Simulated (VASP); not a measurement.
# CaPtCl4 (P6/mmm) in VASP: a series of runs

Aim: see how the results for CaPtCl4 move with the level of theory and the settings. Levels: PBE, RPBE. Tasks: relaxation of cell and atoms, relaxation of the atoms.

All numbers are computed with VASP 6.6.1; they aren't measurements. Logs are shortened: lines on timing, memory, paths and dates and some standing lists are left out, and cuts for length are marked.

## (1) The structure

The structure is hexagonal, space group P6/mmm (No. 191). Conventional cell: a = 4.160 Å, b = 4.160 Å, c = 8.861 Å, α = 90.00°, β = 90.00°, γ = 120.00°. Ca (site symmetry 6/mmm) is surrounded by 12 Cl at 3.23 Å. Around Pt (site symmetry 6/mmm) lie 12 Cl at 3.31 Å. Cl (site symmetry 3m) has 3 Cl at 2.40 Å as nearest neighbours.

The cell was built by a generator and needn't be a form met in nature.

## (2) Relaxation of cell and atoms, PBE

INCAR

```
SYSTEM = CaPtCl4
  PREC = Accurate
  ENCUT = 600
  EDIFF = 1E-7
  ISMEAR = 0
  SIGMA = 0.05
  LREAL = .FALSE.
  LASPH = .TRUE.
  NELM = 60
  ALGO = Fast
  ISIF = 3
  LWAVE = .FALSE.
  LCHARG = .FALSE.
  GGA = PE
  IBRION = 2
  NSW = 60
  EDIFFG = -0.01
```

KPOINTS

```
Automatic mesh
0
G
  7 7 3
  0 0 0
```

POSCAR

```
CaPtCl4
1.0
    4.1596243300      0.0000000000      0.0000000000
   -2.0798121600      3.6023403400      0.0000000000
    0.0000000000      0.0000000000      8.8610453100
Ca Pt Cl
1 1 4
Direct
    0.0000000000      0.0000000000      0.5000000000
    0.0000000000      0.0000000000      0.0000000000
    0.3333333300      0.6666666700      0.7431401600
    0.3333333300      0.6666666700      0.2568598400
    0.6666666700      0.3333333300      0.7431401600
    0.6666666700      0.3333333300      0.2568598400
```

Potentials or basis: VASP PAW PBE potentials, release 64 (Ca_sv, Pt, Cl).

The run is started by

```sh
> cat potpaw_PBE.64/Ca_sv/POTCAR potpaw_PBE.64/Pt/POTCAR potpaw_PBE.64/Cl/POTCAR > POTCAR
> mpirun -np 1 vasp_std > vasp.out
```

OUTCAR:

```text
SYSTEM = CaPtCl4
   PREC = Accurate
   ENCUT = 600
   EDIFF = 1E-7
   ISMEAR = 0
   LREAL = .FALSE.
   LASPH = .TRUE.
   NELM = 60
   ISIF = 3
   GGA = PE
   IBRION = 2
   NSW = 60
   EDIFFG = -0.01

 ion  position               nearest neighbor table
   1  0.000  0.000  0.500-
   2  0.000  0.000  0.000-
   3  0.333  0.667  0.743-   5 2.40   5 2.40   5 2.40
   4  0.333  0.667  0.257-   6 2.40   6 2.40   6 2.40
   5  0.667  0.333  0.743-   3 2.40   3 2.40   3 2.40
   6  0.667  0.333  0.257-   4 2.40   4 2.40   4 2.40

  LATTYP: Found a hexagonal cell.
 ALAT       =     4.1596243300
 C/A-ratio  =     2.1302513417

  Lattice vectors:

 A1 = (   4.1596243300,   0.0000000000,   0.0000000000)
 A2 = (  -2.0798121600,   3.6023403400,   0.0000000000)
 A3 = (   0.0000000000,   0.0000000000,   8.8610453100)

Analysis of symmetry for initial positions (statically):
=====================================================================
 Subroutine PRICEL returns:
 Original cell was already a primitive cell.

 Routine SETGRP: Setting up the symmetry group for a
 hexagonal supercell.

 Subroutine GETGRP returns: Found 24 space group operations
 (whereof 24 operations were pure point group operations)
 out of a pool of 24 trial point group operations.

The static configuration has the point symmetry D_6h.

Analysis of symmetry for dynamics (positions and initial velocities):
=====================================================================
 Subroutine PRICEL returns:
 Original cell was already a primitive cell.

 Routine SETGRP: Setting up the symmetry group for a
 hexagonal supercell.

 Subroutine GETGRP returns: Found 24 space group operations
 (whereof 24 operations were pure point group operations)
 out of a pool of 24 trial point group operations.

The dynamic configuration has the point symmetry D_6h.

 Subroutine INISYM returns: Found 24 space group operations
 (whereof 24 operations are pure point group operations),
 and found     1 'primitive' translations

----------------------------------------------------------------------------------------

                                     Primitive cell

  volume of cell :     132.7773

  direct lattice vectors                    reciprocal lattice vectors
     4.159624330  0.000000000  0.000000000     0.240406325  0.138798656  0.000000000
    -2.079812160  3.602340340  0.000000000     0.000000000  0.277597313  0.000000000
     0.000000000  0.000000000  8.861045310     0.000000000  0.000000000  0.112853503

  length of vectors
     4.159624330  4.159624328  8.861045310     0.277597313  0.277597313  0.112853503

  position of ions in fractional coordinates (direct lattice)
     0.000000000  0.000000000  0.500000000
     0.000000000  0.000000000  0.000000000
     0.333333330  0.666666670  0.743140160
     0.333333330  0.666666670  0.256859840
     0.666666670  0.333333330  0.743140160
     0.666666670  0.333333330  0.256859840

  ion indices of the primitive-cell ions
   primitive index   ion index
                 1           1
                 2           2
                 3           3
                 4           4
                 5           5
                 6           6

----------------------------------------------------------------------------------------

 KPOINTS: Automatic mesh

Automatic generation of k-mesh.
 Grid dimensions read from file:
 generate k-points for:    7    7    3

 Generating k-lattice:

  Cartesian coordinates                     Fractional coordinates (reciprocal lattice)
     0.034343761  0.019828379  0.000000000     0.142857143  0.000000000  0.000000000
     0.000000000  0.039656759  0.000000000     0.000000000  0.142857143  0.000000000
     0.000000000  0.000000000  0.037617834     0.000000000  0.000000000  0.333333333

  Length of vectors
     0.039656759  0.039656759  0.037617834

  Shift w.r.t. Gamma in fractional coordinates (k-lattice)
     0.000000000  0.000000000  0.000000000

 Subroutine IBZKPT returns following result:
 ===========================================

 Found     16 irreducible k-points:

 Following reciprocal coordinates:
            Coordinates               Weight
  0.000000  0.000000  0.000000      1.000000
  0.142857 -0.000000  0.000000      6.000000
  0.285714 -0.000000  0.000000      6.000000
  0.428571 -0.000000  0.000000      6.000000
  0.142857  0.142857  0.000000      6.000000
  0.285714  0.142857  0.000000     12.000000
[... 8 lines left out ...]
  0.428571  0.142857  0.333333     12.000000
  0.285714  0.285714  0.333333     12.000000
   k-points           NKPTS =     16   k-points in BZ     NKDIM =     16   number of bands    NBANDS=     28
   number of dos      NEDOS =    301   number of ions     NIONS =      6
   total plane-waves  NPLWV =  93312
   dimension x,y,z NGX =    36 NGY =   36 NGZ =   72
   dimension x,y,z NGXF=    72 NGYF=   72 NGZF=  144
   ions per type =               1   1   4
   NGX,Y,Z   is equivalent  to a cutoff of  14.39, 14.39, 13.51 a.u.
   NGXF,Y,Z  is equivalent  to a cutoff of  28.78, 28.78, 27.02 a.u.
 SYSTEM =  CaPtCl4
   PREC   = accura    normal or accurate (medium, high low for compatibility)
   ISTART =      0    job   : 0-new  1-cont  2-samecut
   ICHARG =      2    charge: 1-file 2-atom 10-const
   ISPIN  =      1    spin polarized calculation?
   LNONCOLLINEAR =      F non collinear calculations
   LSORBIT =      F    spin-orbit coupling
   LASPH  =      T    aspherical Exc in radial PAW
   ENCUT  =  600.0 eV  44.10 Ry    6.64 a.u.   8.31  8.31 17.70*2*pi/ulx,y,z
   NELM   =     60;   NELMIN=  2; NELMDL= -5     # of ELM steps
   EDIFF  = 0.1E-06   stopping-criterion for ELM
   LREAL  =      F    real-space projection
   EDIFFG = -.1E-01   stopping-criterion for IOM
   NSW    =     60    number of steps for IOM
   IBRION =      2    ionic relax: 0-MD 1-quasi-New 2-CG
   NFREE  =      1    steps in history (QN), initial steepest desc. (CG)
   ISIF   =      3    stress and relaxation
   ISYM   =      2    0-nonsym 1-usesym 2-fastsym
   POTIM  = 0.5000    time-step for ionic-motion
   TEBEG  =    0.0;   TEEND  =   0.0 temperature during run
   PSTRESS=    0.0 pullay stress
   NELECT =      48.0000    total number of electrons
   NUPDOWN=      -1.0000    fix difference up-down
   EMIN   =  10.00;   EMAX   =-10.00  energy-range for DOS
   EFERMI =   0.00;   METHOD = LEGACY
   ISMEAR =     0;   SIGMA  =   0.05  broadening in eV -4-tet -1-fermi 0-gaus
   EFERMI_NEDOS =   21; number of points for ismear=-14 and -15
   IALGO  =     68    algorithm
   IMIX   =      4    mixing-type and parameters
     AMIX     =   0.40;   BMIX     =  1.00
     AMIX_MAG =   1.60;   BMIX_MAG =  1.00
  volume/ion in A,a.u.               =      22.13       149.34
  Fermi-wavevector in a.u.,A,eV,Ry     =   1.166220  2.203837 18.504877  1.360070
  Thomas-Fermi vector in A             =   2.302736
   LORBIT       =      0    0 simple, 1 ext, 2 COOP (PROOUT), +10 PAW based schemes
   GGA     = PE    functional components
   LHFCALC =     F    Hartree Fock is set to
   AEXX    =    0.0000 exact exchange contribution
   IVDW    =     0    specifies the selected vdW correction
   LEPSILON=     F    determine dielectric tensor
   LRPA    =     F    only Hartree local field effects (RPA)
 conjugate gradient relaxation of ions
 non-spin polarized calculation
 RMM-DIIS sequential band-by-band and
 Gauss-broadening in eV      SIGMA  =   0.05
  energy-cutoff  :      600.00
  volume of cell :      132.78
 maximum number of plane-waves:      4457
 NGX is ok and might be reduce to    36
   NGX = 17   NGY = 17   NGZ = 35

--------------------------------------- Ionic step        1  -------------------------------------------

 number of electron      48.0000000 magnetization

 Free energy of the ion-electron system (eV)
  ---------------------------------------------------
  ext. energy  EPLUGINS =         0.00000000
  ---------------------------------------------------
  free energy    TOTEN  =       -11.78957838 eV

  energy without entropy =      -11.78530959  energy(sigma->0) =      -11.78744399

------------------------ aborting loop because EDIFF is reached ----------------------------------------

  FORCE on cell =-STRESS in cart. coord.  units (eV):
  Direction    XX          YY          ZZ          XY          YZ          ZX
  --------------------------------------------------------------------------------------
  -------------------------------------------------------------------------------------
  Total       16.1369477     16.1369477     -8.2846517      0.0000000      0.0000000     -0.0000000
  in kB      194.7189258    194.7189258    -99.9680062      0.0000003      0.0000000     -0.0000000
  external PRESSURE =      96.4899485 kB  Pullay stress =       0.0000000 kB
[... 101 lines left out ...]
  FREE ENERGIE OF THE ION-ELECTRON SYSTEM (eV)
  ---------------------------------------------------
  free  energy   TOTEN  =       -15.2442725180 eV

  energy  without entropy=      -15.2212242507  energy(sigma->0) =      -15.23274838

 E-fermi :   4.0780     XC(G=0): -10.0666

 val. band max:        4.0602023564   @ k =   0.1429   0.1429   0.3333
 cond. band min:       4.0839268747   @ k =   0.2857  -0.0000   0.0000
 fundamental gap:      0.0237245183
 Fermi energy:         4.0779867627

 k-point     1 :       0.0000    0.0000    0.0000
  band No.  band energies     occupation
      1     -36.3483      2.00000
      2     -17.3667      2.00000
      3     -17.3380      2.00000
      4     -17.3380      2.00000
      5     -11.9754      2.00000
      6     -10.5923      2.00000
[... 485 lines left out ...]
     27       7.8314      0.00000
     28       8.9114      0.00000

 E-fermi :   3.6093     XC(G=0):  -9.7874

 val. band max:        3.6017453352   @ k =   0.4286   0.1429   0.0000
 cond. band min:       3.6424212945   @ k =   0.1429   0.1429   0.3333
 fundamental gap:      0.0406759593
 Fermi energy:         3.6092799206

 k-point     1 :       0.0000    0.0000    0.0000
  band No.  band energies     occupation
      1     -37.3874      2.00000
      2     -18.3583      2.00000
      3     -18.3372      2.00000
      4     -18.3372      2.00000
      5     -12.1087      2.00000
      6     -11.5269      2.00000
[... 485 lines left out ...]
     27       7.0528      0.00000
     28       8.2292      0.00000

[... ionic steps 4 to 14 ...]

--------------------------------------- Ionic step       15  -------------------------------------------

 number of electron      47.9999994 magnetization

------------------------ aborting loop because EDIFF is reached ----------------------------------------

  FORCE on cell =-STRESS in cart. coord.  units (eV):
  Direction    XX          YY          ZZ          XY          YZ          ZX
  --------------------------------------------------------------------------------------
  -------------------------------------------------------------------------------------
  Total       -0.2249935     -0.2249935      0.0298144     -0.0000000      0.0000000      0.0000000
  in kB       -2.7365011     -2.7365011      0.3626199     -0.0000000      0.0000000      0.0000000
  external PRESSURE =      -1.7034608 kB  Pullay stress =       0.0000000 kB
[... 65 lines left out ...]
  energy  without entropy=      -16.4428040319  energy(sigma->0) =      -16.44815901

--------------------------------------- Ionic step       17  -------------------------------------------

 number of electron      47.9999993 magnetization

 Free energy of the ion-electron system (eV)
  ---------------------------------------------------
  ext. energy  EPLUGINS =         0.00000000
  ---------------------------------------------------
  free energy    TOTEN  =       -16.45355381 eV

  energy without entropy =      -16.44290225  energy(sigma->0) =      -16.44822803

 E-fermi :   3.5040     XC(G=0):  -9.7285

 val. band max:        3.4867139752   @ k =   0.2857   0.2857   0.3333
 cond. band min:       3.5444697987   @ k =   0.1429   0.1429   0.3333
 fundamental gap:      0.0577558235
 Fermi energy:         3.5040202262

 k-point     1 :       0.0000    0.0000    0.0000
  band No.  band energies     occupation
      1     -37.5920      2.00000
      2     -18.5537      2.00000
      3     -18.5378      2.00000
      4     -18.5378      2.00000
      5     -12.1337      2.00000
      6     -11.5582      2.00000
[... 518 lines left out ...]
  FREE ENERGIE OF THE ION-ELECTRON SYSTEM (eV)
  ---------------------------------------------------
  free  energy   TOTEN  =       -16.4535538097 eV

  energy  without entropy=      -16.4429022477  energy(sigma->0) =      -16.44822803

 reached required accuracy - stopping structural energy minimisation
```

Wall time 16 min (1 thread of Intel Xeon 6975P-C (Granite Rapids), shared host); peak memory 0.37 GiB.

What came out:

* Free energy: -16.4536 eV
* Relaxed volume: 21.87 Å³/atom
* Relaxed cell: a = 4.841 Å, b = 4.841 Å, c = 6.465 Å, α = 90.00°, β = 90.00°, γ = 120.00°
* Space group after relaxing (to 0.05 Å): P6/mmm (No. 191)
* Energy gained by relaxing: 777.3 meV/atom
* Ionic steps: 17
* Pressure after relaxing: 0.0 GPa
* Band gap on the k mesh: none (metal or under the smearing width)

The path:
| step | energy change (eV) | largest force (eV/Å) | pressure (GPa) | volume (Å³) |
| --- | --- | --- | --- | --- |
| 1 | 0.0000 | 0.6998 | 9.65 | 132.78 |
| 2 | -3.0540 | 0.2856 | -1.14 | 158.18 |
| 3 | -3.4547 | 0.0796 | -4.40 | 173.59 |
| 4 | -3.4513 | 0.1060 | -4.04 | 171.27 |
| 5 | -4.0814 | 0.1786 | -3.71 | 156.67 |
| 6 | -4.3821 | 0.4648 | -2.72 | 145.26 |
| 7 | -4.0533 | 0.9228 | 4.43 | 122.48 |
| 8 | -4.4208 | 0.6050 | -1.65 | 138.98 |
| 9 | -4.4225 | 0.5871 | -1.88 | 140.10 |
| 10 | -4.5657 | 0.5137 | 0.33 | 131.22 |
| 11 | -4.5771 | 0.4693 | 1.34 | 128.16 |
| 12 | -4.6477 | 0.1865 | 0.63 | 129.65 |
| 13 | -4.6612 | 0.0114 | 0.26 | 130.65 |
| 14 | -4.6613 | 0.0031 | 0.25 | 130.70 |
| 15 | -4.6635 | 0.0019 | -0.17 | 131.73 |
| 16 | -4.6639 | 0.0004 | -0.05 | 131.44 |
| 17 | -4.6640 | 0.0003 | 0.01 | 131.23 |

Final structure:
```xyz
6
Lattice="4.8413 0.0000 0.0000 -2.4206 4.1926 0.0000 0.0000 0.0000 6.4653" Properties=species:S:1:pos:R:3 pbc="T T T"
Ca    0.0000    0.0000    3.2327
Pt    0.0000    0.0000    0.0000
Cl    0.0000    2.7951    4.8797
Cl    0.0000    2.7951    1.5857
Cl    2.4206    1.3975    4.8797
Cl    2.4206    1.3975    1.5857
```

Spin-orbit coupling is left out, which matters for the levels of Pt.

(Continued in part 2 of 2.)
